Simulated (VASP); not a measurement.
# CaMg3 (Fm-3m) in VASP: further runs

CaMg3 is run at these levels: PBEsol; tasks: single point.

All numbers are computed with VASP 6.6.1; they aren't measurements. Logs are shortened: lines on timing, memory, paths and dates and some standing lists are left out, and cuts for length are marked.

## Step 1: The cell of the first run

It takes space group Fm-3m (No. 225, cubic). The conventional cell has a = 6.040 Å, b = 6.040 Å, c = 6.040 Å, α = 90.00°, β = 90.00°, γ = 90.00°. Within 3.5 Å of Ca (site symmetry m-3m) lie 14 Mg at 2.62 to 3.02 Å. Within 3.5 Å of Mg (site symmetry m-3m) lie 8 Mg at 2.62 Å and 6 Ca at 3.02 Å. Within 3.5 Å of Mg (site symmetry -43m) lie 4 Ca at 2.62 Å and 10 Mg at 2.62 to 3.02 Å.

## Step 2: Single point, PBEsol

File INCAR:

```
SYSTEM = CaMg3
  PREC = Accurate
  ENCUT = 600
  EDIFF = 1E-6
  ISMEAR = 0
  SIGMA = 0.05
  LREAL = .False.
  LASPH = .True.
  NELM = 120
  ALGO = Normal
  ISIF = 2
  LWAVE = .False.
  LCHARG = .False.
  GGA = PS
  NBANDS = 16
  GGA_COMPAT = .False.
```

File KPOINTS:

```
regular mesh
0
Gamma
  5 5 5
  0 0 0
```

File POSCAR:

```
CaMg3
1.0
    0.0000000000      3.0200275971      3.0200275971
    3.0200275971      0.0000000000      3.0200275971
    3.0200275971      3.0200275971      0.0000000000
Ca Mg
1 3
Direct
    0.0000000000      0.0000000000      0.0000000000
    0.5000000000      0.5000000000      0.5000000000
    0.2500000000      0.2500000000      0.2500000000
    0.7500000000      0.7500000000      0.7500000000
```

Potentials or basis: VASP PAW PBE potentials, release 64 (Ca_sv, Mg).

Command:

```console
$ cat potpaw_PBE.64/Ca_sv/POTCAR potpaw_PBE.64/Mg/POTCAR > POTCAR
$ mpirun -np 1 vasp_std > vasp.out
```

OUTCAR:

```text
SYSTEM = CaMg3
   PREC = Accurate
   ENCUT = 600
   EDIFF = 1E-6
   ISMEAR = 0
   LREAL = .False.
   LASPH = .True.
   NELM = 120
   ISIF = 2
   GGA = PS

 ion  position               nearest neighbor table
   1  0.000  0.000  0.000-   4 2.62   4 2.62   4 2.62   3 2.62   4 2.62   3 2.62   3 2.62   3 2.62
                             2 3.02   2 3.02   2 3.02   2 3.02   2 3.02   2 3.02
   2  0.500  0.500  0.500-   3 2.62   3 2.62   3 2.62   3 2.62   4 2.62   4 2.62   4 2.62   4 2.62
                             1 3.02   1 3.02   1 3.02   1 3.02   1 3.02   1 3.02
   3  0.250  0.250  0.250-   1 2.62   1 2.62   1 2.62   1 2.62   2 2.62   2 2.62   2 2.62   2 2.62
                             4 3.02   4 3.02   4 3.02   4 3.02   4 3.02   4 3.02
   4  0.750  0.750  0.750-   2 2.62   2 2.62   2 2.62   1 2.62   2 2.62   1 2.62   1 2.62   1 2.62
                             3 3.02   3 3.02   3 3.02   3 3.02   3 3.02   3 3.02

  LATTYP: Found a face centered cubic cell.
 ALAT       =     6.0400551942

  Lattice vectors:

 A1 = (   0.0000000000,   3.0200275971,   3.0200275971)
 A2 = (   3.0200275971,   0.0000000000,   3.0200275971)
 A3 = (   3.0200275971,   3.0200275971,   0.0000000000)

Analysis of symmetry for initial positions (statically):
=====================================================================
 Subroutine PRICEL returns:
 Original cell was already a primitive cell.

 Routine SETGRP: Setting up the symmetry group for a
 face centered cubic supercell.

 Subroutine GETGRP returns: Found 48 space group operations
 (whereof 48 operations were pure point group operations)
 out of a pool of 48 trial point group operations.

The static configuration has the point symmetry O_h .

Analysis of symmetry for dynamics (positions and initial velocities):
=====================================================================
 Subroutine PRICEL returns:
 Original cell was already a primitive cell.

 Routine SETGRP: Setting up the symmetry group for a
 face centered cubic supercell.

 Subroutine GETGRP returns: Found 48 space group operations
 (whereof 48 operations were pure point group operations)
 out of a pool of 48 trial point group operations.

The dynamic configuration has the point symmetry O_h .

 Subroutine INISYM returns: Found 48 space group operations
 (whereof 48 operations are pure point group operations),
 and found     1 'primitive' translations

----------------------------------------------------------------------------------------

                                     Primitive cell

  volume of cell :      55.0887

  direct lattice vectors                    reciprocal lattice vectors
     0.000000000  3.020027597  3.020027597    -0.165561401  0.165561401  0.165561401
     3.020027597  0.000000000  3.020027597     0.165561401 -0.165561401  0.165561401
     3.020027597  3.020027597  0.000000000     0.165561401  0.165561401 -0.165561401

  length of vectors
     4.270963987  4.270963987  4.270963987     0.286760758  0.286760758  0.286760758

  position of ions in fractional coordinates (direct lattice)
     0.000000000  0.000000000  0.000000000
     0.500000000  0.500000000  0.500000000
     0.250000000  0.250000000  0.250000000
     0.750000000  0.750000000  0.750000000

  ion indices of the primitive-cell ions
   primitive index   ion index
                 1           1
                 2           2
                 3           3
                 4           4

----------------------------------------------------------------------------------------

 KPOINTS: regular mesh

Automatic generation of k-mesh.
 Grid dimensions read from file:
 generate k-points for:    5    5    5

 Generating k-lattice:

  Cartesian coordinates                     Fractional coordinates (reciprocal lattice)
    -0.033112280  0.033112280  0.033112280     0.200000000  0.000000000  0.000000000
     0.033112280 -0.033112280  0.033112280     0.000000000  0.200000000  0.000000000
     0.033112280  0.033112280 -0.033112280     0.000000000  0.000000000  0.200000000

  Length of vectors
     0.057352152  0.057352152  0.057352152

  Shift w.r.t. Gamma in fractional coordinates (k-lattice)
     0.000000000  0.000000000  0.000000000

 Subroutine IBZKPT returns following result:
 ===========================================

 Found     10 irreducible k-points:

 Following reciprocal coordinates:
            Coordinates               Weight
  0.000000  0.000000  0.000000      1.000000
  0.200000  0.000000  0.000000      8.000000
  0.400000  0.000000  0.000000      8.000000
  0.200000  0.200000  0.000000      6.000000
  0.400000  0.200000  0.000000     24.000000
 -0.400000  0.200000  0.000000     24.000000
 -0.200000  0.200000  0.000000     12.000000
  0.400000  0.400000  0.000000      6.000000
 -0.400000  0.400000  0.000000     12.000000
 -0.400000  0.400000  0.200000     24.000000
   k-points           NKPTS =     10   k-points in BZ     NKDIM =     10   number of bands    NBANDS=     16
   number of dos      NEDOS =    301   number of ions     NIONS =      4
   total plane-waves  NPLWV =  46656
   dimension x,y,z NGX =    36 NGY =   36 NGZ =   36
   dimension x,y,z NGXF=    72 NGYF=   72 NGZF=   72
   ions per type =               1   3
   NGX,Y,Z   is equivalent  to a cutoff of  14.01, 14.01, 14.01 a.u.
   NGXF,Y,Z  is equivalent  to a cutoff of  28.03, 28.03, 28.03 a.u.
 SYSTEM =  CaMg3
   PREC   = accura    normal or accurate (medium, high low for compatibility)
   ISTART =      0    job   : 0-new  1-cont  2-samecut
   ICHARG =      2    charge: 1-file 2-atom 10-const
   ISPIN  =      1    spin polarized calculation?
   LNONCOLLINEAR =      F non collinear calculations
   LSORBIT =      F    spin-orbit coupling
   LASPH  =      T    aspherical Exc in radial PAW
   ENCUT  =  600.0 eV  44.10 Ry    6.64 a.u.   8.53  8.53  8.53*2*pi/ulx,y,z
   NELM   =    120;   NELMIN=  2; NELMDL= -5     # of ELM steps
   EDIFF  = 0.1E-05   stopping-criterion for ELM
   LREAL  =      F    real-space projection
   EDIFFG = 0.1E-04   stopping-criterion for IOM
   NSW    =      0    number of steps for IOM
   IBRION =     -1    ionic relax: 0-MD 1-quasi-New 2-CG
   NFREE  =      0    steps in history (QN), initial steepest desc. (CG)
   ISIF   =      2    stress and relaxation
   ISYM   =      2    0-nonsym 1-usesym 2-fastsym
   POTIM  = 0.5000    time-step for ionic-motion
   TEBEG  =    0.0;   TEEND  =   0.0 temperature during run
   PSTRESS=    0.0 pullay stress
   NELECT =      16.0000    total number of electrons
   NUPDOWN=      -1.0000    fix difference up-down
   EMIN   =  10.00;   EMAX   =-10.00  energy-range for DOS
   EFERMI =   0.00;   METHOD = LEGACY
   ISMEAR =     0;   SIGMA  =   0.05  broadening in eV -4-tet -1-fermi 0-gaus
   EFERMI_NEDOS =   21; number of points for ismear=-14 and -15
   IALGO  =     38    algorithm
   IMIX   =      4    mixing-type and parameters
     AMIX     =   0.40;   BMIX     =  1.00
     AMIX_MAG =   1.60;   BMIX_MAG =  1.00
  volume/ion in A,a.u.               =      13.77        92.94
  Fermi-wavevector in a.u.,A,eV,Ry     =   1.084161  2.048768 15.992367  1.175406
  Thomas-Fermi vector in A             =   2.220245
   LORBIT       =      0    0 simple, 1 ext, 2 COOP (PROOUT), +10 PAW based schemes
   GGA     = PS    functional components
   LHFCALC =     F    Hartree Fock is set to
   AEXX    =    0.0000 exact exchange contribution
   IVDW    =     0    specifies the selected vdW correction
   LEPSILON=     F    determine dielectric tensor
   LRPA    =     F    only Hartree local field effects (RPA)
 non-spin polarized calculation
 Gauss-broadening in eV      SIGMA  =   0.05
  energy-cutoff  :      600.00
  volume of cell :       55.09
 maximum number of plane-waves:      1851
 NGX is ok and might be reduce to    36
   NGX = 17   NGY = 17   NGZ = 17

 number of electron      16.0000000 magnetization

 Free energy of the ion-electron system (eV)
  ---------------------------------------------------
  ext. energy  EPLUGINS =         0.00000000
  ---------------------------------------------------
  free energy    TOTEN  =        -2.03780468 eV

  energy without entropy =       -2.03121796  energy(sigma->0) =       -2.03451132

 E-fermi :   5.9175     XC(G=0): -10.8591

 val. band max:        5.9162176530   @ k =   0.2000   0.0000   0.0000
 cond. band min:       6.0158359519   @ k =  -0.2000   0.2000   0.0000
 fundamental gap:      0.0996182989
 Fermi energy:         5.9174968372

 k-point     1 :       0.0000    0.0000    0.0000
  band No.  band energies     occupation
      1     -33.4840      2.00000
      2     -14.8543      2.00000
      3     -14.8543      2.00000
      4     -14.8543      2.00000
      5      -1.7716      2.00000
      6       5.8856      1.63370
[... 8 lines left out ...]
     15      15.0423      0.00000
     16      15.0423      0.00000

 k-point     2 :       0.2000    0.0000    0.0000
  band No.  band energies     occupation
      1     -33.4811      2.00000
      2     -14.8991      2.00000
      3     -14.8597      2.00000
      4     -14.8597      2.00000
      5      -1.1945      2.00000
      6       4.7259      2.00000
[... 8 lines left out ...]
     15      13.6648      0.00000
     16      13.6648      0.00000

 k-point     3 :       0.4000    0.0000    0.0000
  band No.  band energies     occupation
      1     -33.4764      2.00000
      2     -14.9695      2.00000
      3     -14.8684      2.00000
      4     -14.8684      2.00000
      5       0.3662      2.00000
      6       2.5191      2.00000
[... 8 lines left out ...]
     15      14.1186      0.00000
     16      14.1186      0.00000
[... 96 lines left out ...]
 k-point     9 :      -0.4000    0.4000    0.0000
  band No.  band energies     occupation
      1     -33.4731      2.00000
      2     -14.9590      2.00000
      3     -14.9147      2.00000
      4     -14.8890      2.00000
      5       1.9969      2.00000
      6       2.7938      2.00000
[... 8 lines left out ...]
     15      13.8765      0.00000
     16      14.4517      0.00000

 k-point    10 :      -0.4000    0.4000    0.2000
  band No.  band energies     occupation
      1     -33.4736      2.00000
      2     -14.9485      2.00000
      3     -14.9168      2.00000
      4     -14.8887      2.00000
      5       1.5145      2.00000
      6       3.2718      2.00000
[... 8 lines left out ...]
     15      14.0275      0.00000
     16      14.6823      0.00000

------------------------ aborting loop because EDIFF is reached ----------------------------------------

  FORCE on cell =-STRESS in cart. coord.  units (eV):
  Direction    XX          YY          ZZ          XY          YZ          ZX
  --------------------------------------------------------------------------------------
  -------------------------------------------------------------------------------------
  Total       20.9725202     20.9725202     20.9725202     -0.0000000     -0.0000000      0.0000000
  in kB      609.9559525    609.9559525    609.9559525     -0.0000000     -0.0000000      0.0000000
  external PRESSURE =     609.9559525 kB  Pullay stress =       0.0000000 kB

 VOLUME and BASIS-vectors are now :
 -----------------------------------------------------------------------------
  energy-cutoff  :      600.00
  volume of cell :       55.09
      direct lattice vectors                 reciprocal lattice vectors
     0.000000000  3.020027597  3.020027597    -0.165561401  0.165561401  0.165561401
     3.020027597  0.000000000  3.020027597     0.165561401 -0.165561401  0.165561401
     3.020027597  3.020027597  0.000000000     0.165561401  0.165561401 -0.165561401

 POSITION                                       TOTAL-FORCE (eV/Angst)
 -----------------------------------------------------------------------------------
      0.00000      0.00000      0.00000        -0.000000      0.000000     -0.000000
      3.02003      3.02003      3.02003        -0.000000      0.000000     -0.000000
      1.51001      1.51001      1.51001         0.000000      0.000000      0.000000
      4.53004      4.53004      4.53004         0.000000     -0.000000     -0.000000
 -----------------------------------------------------------------------------------
    total drift:                               -0.000000      0.000000      0.000000

  FREE ENERGIE OF THE ION-ELECTRON SYSTEM (eV)
  ---------------------------------------------------
  free  energy   TOTEN  =        -2.0378046768 eV

  energy  without entropy=       -2.0312179597  energy(sigma->0) =       -2.03451132
```

It took 12 s on 1 thread of Intel Xeon Platinum 8375C at 2.90GHz (Ice Lake), shared host; peak memory 0.2 GiB.

Results:

```yaml
Free_energy: -2.0378 eV
Pressure: 61.0 GPa
Band_gap_on_the_k_mesh: zero (bands 8 and 9 overlap by 0.24 eV)
```

Caveat: the k points lie up to 0.36 Å⁻¹ apart; the PAW data sets were made with another functional, which shifts forces and pressure a little.

## Step 3: Single point, PBEsol

This run uses another cell than the first one, of 15.42 Å³/atom.

File INCAR:

```
PREC = Accurate
ENCUT = 600
EDIFF = 1E-6
ISMEAR = 0
SIGMA = 0.05
LREAL = False
LASPH = True
NELM = 120
ALGO = Normal
ISIF = 2
LWAVE = False
LCHARG = False
GGA = PS
NBANDS = 16
GGA_COMPAT = False
```

File KPOINTS:

```
regular mesh
0
Gamma
  5 5 5
```

File POSCAR:

```
CaMg3
1.0
    0.0000000000      3.1361920392      3.1361920392
    3.1361920392      0.0000000000      3.1361920392
    3.1361920392      3.1361920392      0.0000000000
Ca Mg
1 3
Direct
    0.0000000000      0.0000000000      0.0000000000
    0.5000000000      0.5000000000      0.5000000000
    0.2500000000      0.2500000000      0.2500000000
    0.7500000000      0.7500000000      0.7500000000
```

Potentials or basis: VASP PAW PBE potentials, release 64 (Ca_sv, Mg).

Command:

```console
$ cat potpaw_PBE.64/Ca_sv/POTCAR potpaw_PBE.64/Mg/POTCAR > POTCAR
$ mpirun -np 1 vasp_std > vasp.out
```

It took 11 s on 1 thread of Intel Xeon Platinum 8375C at 2.90GHz (Ice Lake), shared host; peak memory 0.2 GiB.

It converged, with:

```
Free energy            : -4.1066 eV
Pressure               : 40.6 GPa
Band gap on the k mesh : zero (bands 8 and 9 overlap by 0.45 eV)
```

Levels at points of the mesh, in eV from the Fermi level:
| k point | band 4 | band 5 | band 6 | band 7 | band 8 | band 9 | band 10 | band 11 | band 12 | band 13 |
| --- | --- | --- | --- | --- | --- | --- | --- | --- | --- | --- |
| (0.00, 0.00, 0.00) | -20.99 | -7.43 | 0.00 | 0.00 | 0.00 | 1.82 | 1.82 | 3.03 | 3.03 | 3.03 |

Caveat: the cell stands under pressure; the PAW data sets were made with another functional, which shifts forces and pressure a little.

[end of part 1 of 2]

The gap in the log of VASP goes by the Fermi energy; the results here count the filled bands.